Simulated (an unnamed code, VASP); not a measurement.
## PbO2 in two plane-wave programs

Wanted: the spread between two codes on one cell, functional and k mesh. The cell is taken from a series of runs on this material, whose earlier steps may have relaxed, scaled, displaced or heated it; both programs get it as it stands.

Main program and level: unnamed code; plane waves, with VASP 6.6.1 beside it; PBEsol.

**1. Starting point**

The cell holds 3 atoms: 1 Pb and 2 O. Its edges and angles: a = 3.223 Å, b = 3.223 Å, c = 28.700 Å, α = 90.0°, β = 90.0°, γ = 120.0°. Vacuum lies along c.

**2. VASP: zone-centre phonons, PBEsol**

Second derivatives magnify differences that forces hide, and they need a tight electronic threshold.

Lines of VASP's logs that name or quote its potential files are left out.

File INCAR:

```
SYSTEM = PbO2
PREC = Accurate
ENCUT = 600
EDIFF = 1E-08
NELM = 120
ISMEAR = 1
SIGMA = 0.15
LREAL = .FALSE.
ALGO = Normal
GGA = PS
NBANDS = 19
LORBIT = 11
LWAVE = .FALSE.
LCHARG = .FALSE.
ISIF = 2
IBRION = 8
LASPH = .TRUE.
GGA_COMPAT = .FALSE.
NELMDL = -8
KPAR = 2
```

File POSCAR:

```
PbO2
1.0
    3.2233501494      0.0000000000      0.0000000000
   -1.6116750747      2.7915031147      0.0000000000
    0.0000000000      0.0000000000     28.7000000000
Pb O
1 2
Direct
    0.3333333333      0.6666666667      0.3484320557
    0.6666666666      0.3333333334      0.3929794345
    0.6666666666      0.3333333334      0.3038846768
```

File KPOINTS:

```
Automatic mesh
0
Gamma
18 18 1
0 0 0
```

The projector-augmented-wave data sets are Pb_d and O (PBE family, release 64).

On the command line:

```sh
$ mpirun -np 2 vasp_std
```

Numbers of over 12 decimals in the logs are rounded to 6 here.

The program printed:

```text
[banner, memory and clock lines left out]
running    2 mpi-ranks, on    1 nodes
 distrk:  each k-point on    1 cores,    2 groups
 distr:  one band on    1 cores,    1 groups

 POSCAR found type information on POSCAR PbO
 POSCAR found :  2 types and       3 ions
|                                                                             |
|               ----> ADVICE to this user running VASP <----                  |
|                                                                             |
|     You enforced a specific xc type in the INCAR file but a different       |
|     [... a line on the potential file left out ...]
|     I HOPE YOU KNOW WHAT YOU ARE DOING!                                     |
|                                                                             |

 LDA part: xc-table for (Slater+PW92), standard interpolation
 POSCAR, INCAR and KPOINTS ok, starting setup
 FFT: planning ... GRIDC
 FFT: planning ... GRID_SOFT
 FFT: planning ... GRID
 WAVECAR not read
 entering main loop
       N       E                     dE             d eps       ncg     rms          rms(c)
DAV:   1     0.293150063230E+03    0.29315E+03   -0.11214E+04  1438   0.117E+03
DAV:   2     0.227986969904E+02   -0.27035E+03   -0.26030E+03  1910   0.304E+02
DAV:   3    -0.165085100205E+02   -0.39307E+02   -0.38588E+02  1735   0.138E+02
DAV:   4    -0.179106585898E+02   -0.14021E+01   -0.13921E+01  1983   0.364E+01
DAV:   5    -0.179387187104E+02   -0.28060E-01   -0.28058E-01  1804   0.479E+00
DAV:   6    -0.179401047722E+02   -0.13861E-02   -0.13861E-02  2129   0.112E+00
DAV:   7    -0.179401276984E+02   -0.22926E-04   -0.22926E-04  1897   0.885E-02
DAV:   8    -0.179401283460E+02   -0.64756E-06   -0.64735E-06  2119   0.153E-02    0.835E+00
DAV:   9    -0.156774947558E+02    0.22626E+01   -0.12526E+01  2216   0.437E+01    0.337E+00
DAV:  10    -0.156168976279E+02    0.60597E-01   -0.71434E-01  1484   0.887E+00    0.190E+00
DAV:  11    -0.155923000805E+02    0.24598E-01   -0.30222E-01  1898   0.465E+00    0.723E-01
DAV:  12    -0.155832101129E+02    0.90900E-02   -0.33696E-02  2148   0.229E+00    0.201E-01
DAV:  13    -0.155839568939E+02   -0.74678E-03   -0.67132E-03  1726   0.571E-01    0.672E-02
DAV:  14    -0.155840167650E+02   -0.59871E-04   -0.20854E-04  1840   0.144E-01    0.301E-02
[...]
DAV:  21    -0.155842951936E+02   -0.14993E-05   -0.27296E-08  1467   0.103E-03    0.265E-04
DAV:  22    -0.155842957821E+02   -0.58852E-06   -0.34681E-08  1482   0.964E-04    0.238E-04
DAV:  23    -0.155842959607E+02   -0.17861E-06   -0.54027E-09  1526   0.560E-04    0.381E-05
DAV:  24    -0.155842960288E+02   -0.68057E-07   -0.69662E-10  1505   0.201E-04    0.535E-05
DAV:  25    -0.155842961318E+02   -0.10305E-06   -0.64117E-10  1203   0.245E-04    0.147E-05
DAV:  26    -0.155842961473E+02   -0.15542E-07    0.86310E-11  1549   0.111E-04    0.106E-05
DAV:  27    -0.155842961710E+02   -0.23684E-07    0.49346E-11  1171   0.563E-05    0.420E-06
DAV:  28    -0.155842961738E+02   -0.28072E-08    0.12495E-10  1369   0.432E-05
   1 F= -.15584296E+02 E0= -.15586287E+02  d E =0.597240E-02
 Linear response reoptimize wavefunctions to high precision
DAV:   1    -0.155842961793E+02   -0.54711E-08    0.12111E-10  1184   0.297E-05
DAV:   2    -0.155842961793E+02    0.30923E-10    0.12374E-10  1433   0.963E-06
 Linear response DOF=           4
 Linear response progress:
  Degree of freedom:   1/  4
       N       E                     dE             d eps       ncg     rms          rms(c)
RMM:   1    -0.311499398384E+00   -0.31150E+00    0.10872E-01  8184   0.668E+00
RMM:   2    -0.313383803821E+00   -0.18844E-02   -0.28798E-02  9804   0.161E+00    0.853E-02
RMM:   3    -0.313245030686E+00    0.13877E-03   -0.27134E-03 10590   0.435E-01    0.479E-02
RMM:   4    -0.312588522753E+00    0.65651E-03   -0.30769E-04 10866   0.157E-01    0.114E-02
RMM:   5    -0.312476556286E+00    0.11197E-03   -0.43154E-05 11135   0.576E-02    0.453E-03
RMM:   6    -0.312481763175E+00   -0.52069E-05   -0.80741E-06 11329   0.250E-02    0.135E-03
RMM:   7    -0.312493343561E+00   -0.11580E-04   -0.25561E-06 11547   0.113E-02    0.499E-04
RMM:   8    -0.312498688097E+00   -0.53445E-05   -0.51543E-07 11648   0.509E-03    0.924E-05
RMM:   9    -0.312499474035E+00   -0.78594E-06   -0.41024E-08 11688   0.213E-03    0.384E-05
RMM:  10    -0.312499739488E+00   -0.26545E-06   -0.35220E-08 11741   0.982E-04    0.945E-06
RMM:  11    -0.312499851752E+00   -0.11226E-06   -0.20474E-08 11947   0.506E-04    0.733E-06
RMM:  12    -0.312499927497E+00   -0.75745E-07   -0.13575E-08 11771   0.268E-04    0.267E-06
RMM:  13    -0.312499907907E+00    0.19591E-07   -0.71372E-09 12077   0.161E-04    0.223E-06
RMM:  14    -0.312499945392E+00   -0.37485E-07    0.67516E-09 11606   0.978E-05    0.855E-07
RMM:  15    -0.312499964678E+00   -0.19286E-07   -0.23301E-09 11223   0.637E-05    0.215E-07
RMM:  16    -0.312499963773E+00    0.90537E-09    0.39688E-09 10059   0.442E-05    0.369E-07
 first order change of Fermi-energy   0.24887E-04
 force on displaced ion       1 direction 1 :  -8.569   0.000   0.000
 Linear response progress:
  Degree of freedom:   2/  4
       N       E                     dE             d eps       ncg     rms          rms(c)
RMM:   1    -0.391927179627E+00   -0.39193E+00    0.17662E-01  1963   0.710E+00
RMM:   2    -0.387823485509E+00    0.41037E-02   -0.28103E-02  2206   0.167E+00    0.146E-01
RMM:   3    -0.386632354872E+00    0.11911E-02   -0.41260E-03  2546   0.581E-01    0.788E-02
RMM:   4    -0.385339794468E+00    0.12926E-02   -0.11269E-03  2439   0.247E-01    0.343E-02
RMM:   5    -0.385132338968E+00    0.20746E-03   -0.29911E-04  2585   0.126E-01    0.413E-02
RMM:   6    -0.385156346101E+00   -0.24007E-04   -0.50993E-06  2503   0.570E-02    0.163E-02
RMM:   7    -0.385222993626E+00   -0.66648E-04   -0.17972E-05  2515   0.401E-02    0.614E-03
RMM:   8    -0.385206657700E+00    0.16336E-04   -0.36179E-06  2547   0.180E-02    0.288E-03
RMM:   9    -0.385213638748E+00   -0.69810E-05   -0.59053E-06  2623   0.117E-02    0.833E-04
RMM:  10    -0.385215592462E+00   -0.19537E-05   -0.84707E-07  2697   0.483E-03    0.758E-04
RMM:  11    -0.385220565731E+00   -0.49733E-05    0.12796E-07  2509   0.316E-03    0.286E-04
RMM:  12    -0.385219751044E+00    0.81469E-06   -0.31677E-07  2697   0.175E-03    0.155E-04
RMM:  13    -0.385219113569E+00    0.63747E-06    0.54351E-08  2687   0.105E-03    0.693E-05
RMM:  14    -0.385219452098E+00   -0.33853E-06   -0.81485E-08  2713   0.647E-04    0.556E-05
RMM:  15    -0.385219972091E+00   -0.51999E-06    0.36794E-08  2705   0.364E-04    0.288E-05
RMM:  16    -0.385219832239E+00    0.13985E-06   -0.55555E-08  2710   0.272E-04    0.432E-05
RMM:  17    -0.385219749101E+00    0.83137E-07    0.57391E-08  2622   0.165E-04    0.599E-06
RMM:  18    -0.385219678702E+00    0.70400E-07   -0.24480E-10  2681   0.118E-04    0.849E-06
RMM:  19    -0.385219743599E+00   -0.64897E-07    0.98026E-09  2644   0.646E-05    0.405E-06
RMM:  20    -0.385219767507E+00   -0.23908E-07    0.86321E-10  2630   0.453E-05    0.150E-06
RMM:  21    -0.385219764896E+00    0.26111E-08    0.50124E-09  2484   0.322E-05    0.788E-07
 first order change of Fermi-energy  -0.45222E-03
 force on displaced ion       1 direction 3 :  -0.000   0.000 -19.005
 Linear response progress:
  Degree of freedom:   3/  4
       N       E                     dE             d eps       ncg     rms          rms(c)
RMM:   1    -0.359088251441E+00   -0.35909E+00    0.26127E-01 14058   0.394E+00
RMM:   2    -0.354203324814E+00    0.48849E-02   -0.10204E-02  9765   0.957E-01    0.168E-01
RMM:   3    -0.355152554964E+00   -0.94923E-03   -0.19953E-03 10456   0.420E-01    0.912E-02
RMM:   4    -0.356362303426E+00   -0.12097E-02   -0.45345E-04  9612   0.175E-01    0.120E-02
RMM:   5    -0.356290243675E+00    0.72060E-04   -0.86041E-05 11413   0.797E-02    0.513E-03
RMM:   6    -0.356268920975E+00    0.21323E-04   -0.19553E-05 11016   0.330E-02    0.977E-04
RMM:   7    -0.356283312820E+00   -0.14392E-04   -0.47800E-06 12530   0.146E-02    0.707E-04
RMM:   8    -0.356286611054E+00   -0.32982E-05   -0.65402E-07 12108   0.492E-03    0.561E-04
RMM:   9    -0.356287968935E+00   -0.13579E-05   -0.14832E-07 12099   0.228E-03    0.111E-04
RMM:  10    -0.356289286978E+00   -0.13180E-05   -0.69170E-08 11969   0.956E-04    0.644E-05
RMM:  11    -0.356288934614E+00    0.35236E-06    0.16692E-08 11875   0.500E-04    0.116E-05
RMM:  12    -0.356289068585E+00   -0.13397E-06   -0.40529E-09 12540   0.220E-04    0.841E-06
RMM:  13    -0.356289096282E+00   -0.27697E-07    0.88819E-09 12110   0.904E-05    0.130E-06
RMM:  14    -0.356289093088E+00    0.31942E-08   -0.65088E-09 12195   0.475E-05    0.658E-07
 first order change of Fermi-energy  -0.92597E-04
 force on displaced ion       2 direction 1 :  -2.058  -0.001  -0.001
 Linear response progress:
  Degree of freedom:   4/  4
       N       E                     dE             d eps       ncg     rms          rms(c)
RMM:   1    -0.399796284426E+00   -0.39980E+00    0.24602E-01  2846   0.422E+00
RMM:   2    -0.395181638533E+00    0.46146E-02   -0.12173E-02  2296   0.891E-01    0.180E-01
RMM:   3    -0.395476952152E+00   -0.29531E-03   -0.29658E-03  2512   0.437E-01    0.927E-02
RMM:   4    -0.395686244715E+00   -0.20929E-03   -0.65200E-04  2651   0.221E-01    0.115E-01
RMM:   5    -0.395805702042E+00   -0.11946E-03   -0.32471E-04  2457   0.134E-01    0.255E-02
RMM:   6    -0.396020126732E+00   -0.21442E-03   -0.12737E-04  2654   0.781E-02    0.784E-03
RMM:   7    -0.395944737836E+00    0.75389E-04   -0.16460E-05  2394   0.335E-02    0.410E-03
RMM:   8    -0.395922090593E+00    0.22647E-04   -0.28121E-06  2658   0.126E-02    0.115E-03
RMM:   9    -0.395923719403E+00   -0.16288E-05   -0.82967E-07  2387   0.608E-03    0.669E-04
RMM:  10    -0.395909265750E+00    0.14454E-04   -0.53340E-07  2435   0.383E-03    0.414E-04
RMM:  11    -0.395904496877E+00    0.47689E-05   -0.24328E-07  2498   0.252E-03    0.192E-04
RMM:  12    -0.395899670109E+00    0.48268E-05   -0.20639E-07  2717   0.170E-03    0.136E-04
RMM:  13    -0.395898192719E+00    0.14774E-05   -0.83918E-09  2710   0.876E-04    0.898E-05
RMM:  14    -0.395897384475E+00    0.80824E-06   -0.40171E-08  2756   0.611E-04    0.572E-05
RMM:  15    -0.395896746976E+00    0.63750E-06   -0.13149E-07  2635   0.386E-04    0.258E-05
RMM:  16    -0.395896670834E+00    0.76142E-07    0.11737E-08  2564   0.193E-04    0.127E-05
RMM:  17    -0.395896340884E+00    0.32995E-06    0.68364E-08  2707   0.177E-04    0.797E-06
RMM:  18    -0.395896312722E+00    0.28162E-07    0.11271E-08  2747   0.824E-05    0.416E-06
RMM:  19    -0.395896270649E+00    0.42073E-07    0.95242E-09  2695   0.681E-05    0.310E-06
RMM:  20    -0.395896255437E+00    0.15212E-07    0.47764E-09  2758   0.445E-05    0.188E-06
RMM:  21    -0.395896242095E+00    0.13342E-07   -0.42729E-10  2730   0.302E-05    0.611E-07
RMM:  22    -0.395896240262E+00    0.18328E-08   -0.26492E-09  2621   0.213E-05    0.586E-07
 first order change of Fermi-energy  -0.17919E+01
 force on displaced ion       2 direction 3 :   0.000  -0.000 -13.640
 Linear response finished
```

From OUTCAR (step 2):

```text
ion  position               nearest neighbor table
   1  0.333  0.667  0.348-   2 2.26   2 2.26   2 2.26   3 2.26   3 2.26   3 2.26
   2  0.667  0.333  0.393-   1 2.26   1 2.26   1 2.26
   3  0.667  0.333  0.304-   1 2.26   1 2.26   1 2.26

  LATTYP: Found a hexagonal cell.
 ALAT       =     3.2233501494
 C/A-ratio  =     8.9037798160

 Subroutine GETGRP returns: Found 12 space group operations
 (whereof  6 operations were pure point group operations)

The static configuration has the point symmetry C_3v.
 The point group associated with its full space group is D_3h.

 Found     37 irreducible k-points:

   k-points           NKPTS =     37   k-points in BZ     NKDIM =     37   number of bands    NBANDS=     19

   dimension x,y,z NGX =    28 NGY =   28 NGZ =  240
   dimension x,y,z NGXF=    56 NGYF=   56 NGZF=  480

   ENCUT  =  600.0 eV  44.10 Ry    6.64 a.u.   6.44  6.44 57.32*2*pi/ulx,y,z

   NELECT =      26.0000    total number of electrons

 k-points in reciprocal lattice and weights: Automatic mesh
   0.00000000  0.00000000  0.00000000       0.003
   0.05555556  0.00000000  0.00000000       0.019
   0.11111111  0.00000000  0.00000000       0.019
   0.16666667  0.00000000  0.00000000       0.019
   0.22222222  0.00000000  0.00000000       0.019
   0.27777778  0.00000000  0.00000000       0.019
   0.33333333  0.00000000  0.00000000       0.019
   0.38888889  0.00000000  0.00000000       0.019
   0.44444444  0.00000000  0.00000000       0.019
[...]
0.33333333  0.27777778  0.00000000       0.037
   0.33333333  0.33333333  0.00000000       0.006

 average (electrostatic) potential at core
       1-102.1328       2 -80.2289       3 -80.2288

  Total        0.0749627      0.0749627      0.0332147      0.0000000      0.0000000      0.0000000
  in kB        0.4650810      0.4650810      0.2060691      0.0000000      0.0000000      0.0000000
  external PRESSURE =       0.3787437 kB  Pullay stress =       0.0000000 kB

  energy-cutoff  :      600.00
  volume of cell :      258.24
      direct lattice vectors                 reciprocal lattice vectors
     3.223350149  0.000000000  0.000000000     0.310236231  0.179114971  0.000000000
    -1.611675075  2.791503115  0.000000000     0.000000000  0.358229942  0.000000000
     0.000000000  0.000000000 28.700000000     0.000000000  0.000000000  0.034843206

 POSITION                                       TOTAL-FORCE (eV/Angst)
 -----------------------------------------------------------------------------------
     -0.00000      1.86100     10.00000         0.000000     -0.000000      0.000000
      1.61168      0.93050     11.27851        -0.000000      0.000000      0.041506
      1.61168      0.93050      8.72149        -0.000000      0.000000     -0.041506
 -----------------------------------------------------------------------------------
    total drift:                                0.000000     -0.000000     -0.000116

 Eigenvectors and eigenvalues of the dynamical matrix
 ----------------------------------------------------

   1 f  =   16.481179 THz   103.554299 2PiTHz  549.752940 cm-1    68.160647 meV
             X         Y         Z           dx          dy          dz
     -0.000000  1.861002 10.000000     0.000000    0.000000   -0.000000
      1.611675  0.930501 11.278510    -0.000000   -0.000000   -0.707107
      1.611675  0.930501  8.721490    -0.000000   -0.000000    0.707107

   2 f  =   12.941671 THz    81.314914 2PiTHz  431.687662 cm-1    53.522425 meV
             X         Y         Z           dx          dy          dz
     -0.000000  1.861002 10.000000     0.000000    0.000000    0.365849
      1.611675  0.930501 11.278510    -0.000000   -0.000000   -0.658086
      1.611675  0.930501  8.721490    -0.000000   -0.000000   -0.658086

   3 f  =    8.694305 THz    54.627931 2PiTHz  290.010809 cm-1    35.956741 meV
             X         Y         Z           dx          dy          dz
     -0.000000  1.861002 10.000000     0.000002   -0.365672    0.000000
      1.611675  0.930501 11.278510    -0.000003    0.658135   -0.000000
      1.611675  0.930501  8.721490    -0.000003    0.658135   -0.000000

   4 f  =    8.694305 THz    54.627931 2PiTHz  290.010809 cm-1    35.956741 meV
             X         Y         Z           dx          dy          dz
     -0.000000  1.861002 10.000000     0.365672    0.000002   -0.000000
      1.611675  0.930501 11.278510    -0.658135   -0.000003   -0.000000
      1.611675  0.930501  8.721490    -0.658135   -0.000003    0.000000

   5 f/i=    0.000804 THz     0.005051 2PiTHz    0.026813 cm-1     0.003324 meV
             X         Y         Z           dx          dy          dz
     -0.000000  1.861002 10.000000    -0.649640    0.666522    0.000000
      1.611675  0.930501 11.278510    -0.180476    0.185166    0.000000
      1.611675  0.930501  8.721490    -0.180476    0.185166    0.000000

   6 f/i=    0.000804 THz     0.005051 2PiTHz    0.026813 cm-1     0.003324 meV
             X         Y         Z           dx          dy          dz
     -0.000000  1.861002 10.000000    -0.666522   -0.649640    0.000000
      1.611675  0.930501 11.278510    -0.185166   -0.180476    0.000000
      1.611675  0.930501  8.721490    -0.185166   -0.180476    0.000000

   7 f/i=    0.001265 THz     0.007945 2PiTHz    0.042180 cm-1     0.005230 meV
             X         Y         Z           dx          dy          dz
     -0.000000  1.861002 10.000000     0.000000   -0.000000    0.930674
      1.611675  0.930501 11.278510     0.000000   -0.000000    0.258695
      1.611675  0.930501  8.721490     0.000000   -0.000000    0.258695

   8 f/i=    1.612671 THz    10.132711 2PiTHz   53.792916 cm-1     6.669469 meV
             X         Y         Z           dx          dy          dz
     -0.000000  1.861002 10.000000    -0.000000   -0.000000   -0.000000
      1.611675  0.930501 11.278510     0.707107    0.000015   -0.000000
      1.611675  0.930501  8.721490    -0.707107   -0.000015   -0.000000

   9 f/i=    1.612671 THz    10.132711 2PiTHz   53.792916 cm-1     6.669469 meV
             X         Y         Z           dx          dy          dz
     -0.000000  1.861002 10.000000    -0.000000   -0.000000   -0.000000
      1.611675  0.930501 11.278510     0.000015   -0.707107   -0.000000
      1.611675  0.930501  8.721490    -0.000015    0.707107   -0.000000

 ELASTIC MODULI CONTR FROM IONIC RELAXATION (kBar)
 Direction    XX          YY          ZZ          XY          YZ          ZX
 --------------------------------------------------------------------------------
 XX         -25.8845      0.1370    -68.0132      0.0000     -0.0000      0.0000
 YY           0.1370    -25.8845    -68.0132     -0.0000      0.0000      0.0000
 ZZ         -68.0132    -68.0132   -359.3202     -0.0000      0.0000      0.0000
 XY           0.0000     -0.0000     -0.0000    -13.0107      0.0000     -0.0000
 YZ          -0.0000      0.0000      0.0000      0.0000      0.0000     -0.0000
 ZX           0.0000      0.0000      0.0000     -0.0000     -0.0000      0.0000
 --------------------------------------------------------------------------------
```

The gap is under twice the smearing width, so the edge states are partly filled and the run can't tell a small gap from a semimetal. Methfessel-Paxton smearing is not meant for a cell with a gap.

(Part 1 of 2 ends here.)

[Lines on the potential files, build, host, timing and source positions are cut from VASP's logs without a mark.]

[Logs are printed without paths, hosts, clocks, repeated set-up lines and the standing remarks that a program may print on its own settings, such as how far it seeks lower states.]

[Hosts, paths, dates, database ids (printed as entryN), source tags and the programs' standing remarks are cut or masked in the printed files.]

[VASP runs that did not converge can be left out without a line of their own.]
